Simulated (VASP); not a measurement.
The input files of a VASP run:

File POSCAR:
```
Ta
1
   -1.6779340000     1.6779340000     1.6779340000
    1.6779340000    -1.6779340000     1.6779340000
    1.6779340000     1.6779340000    -1.6779340000
Ta
1
Direct
  0.0000000000   0.0000000000   0.0000000000
```

### INCAR
```
LMAXMIX  =  6   ! l cut-off of mixed one-centre charges
ENCUT  =  300   ! plane-wave cut-off (eV)
NELM  =  100
ISIF  =  2
LNONCOLLINEAR  =  .TRUE.
LCHARG  =  .FALSE.
MAGMOM  =  0.0 0.0 0.0
LORBIT  =  11
LASPH  =  .TRUE.
PREC  =  Accurate
LWAVE  =  .FALSE.
EDIFF  =  1E-6   ! SCF stop (eV)
LREAL  =  .FALSE.
ALGO  =  Normal   ! blocked Davidson
SIGMA  =  0.136
LSORBIT  =  .TRUE.
SYSTEM  =  Ta
GGA  =  PE   ! PBE
ISMEAR  =  -1   ! Fermi-Dirac
GGA_COMPAT  =  .FALSE.
```

File KPOINTS:
```
Regular mesh
0
gamma
 18 18 18
```

POTCAR, in this order: Ta_pv (PBE.64 set). Program: vasp_ncl.

Translate this PBE+SOC calculation to Quantum ESPRESSO's pw.x.

One equivalent input (not run):
```
&CONTROL
  calculation = 'scf'
  pseudo_dir = './pseudo'
  outdir = './out'
  tprnfor = .true.
  tstress = .true.
/
&SYSTEM
  ibrav = 0
  nat = 1
  ntyp = 1
  ecutwfc = 58
  occupations = 'smearing'
  smearing = 'fermi-dirac'
  degauss = 0.009996
  input_dft = 'pbe'
  noncolin = .true.
  lspinorb = .true.
/
&ELECTRONS
  conv_thr = 7.3e-08
  electron_maxstep = 100
/
ATOMIC_SPECIES
  Ta 180.948 Ta.upf
CELL_PARAMETERS angstrom
    -1.6779340    1.6779340    1.6779340
     1.6779340   -1.6779340    1.6779340
     1.6779340    1.6779340   -1.6779340
ATOMIC_POSITIONS crystal
  Ta   0.0000000  0.0000000  0.0000000
K_POINTS automatic
  18 18 18 0 0 0
```
What does not carry over: the potentials are each code's own (VASP's PAW set, PseudoDojo norm-conserving files, fully relativistic, in pw.x), so ENCUT and ecutwfc are chosen apart and not converted; conv_thr bounds pw.x's estimated SCF error, while EDIFF bounds the energy change between steps.

The structure comes from a computed database's Ta entry; how it stands against other phases isn't given here. The cell was not relaxed at this level. The run is one of a series of settings (GGA_COMPAT = .FALSE., LNONCOLLINEAR = .TRUE., LSORBIT = .TRUE., MAGMOM = 0.0 0.0 0.0, program vasp_ncl against the base run), some of them coarse on purpose.
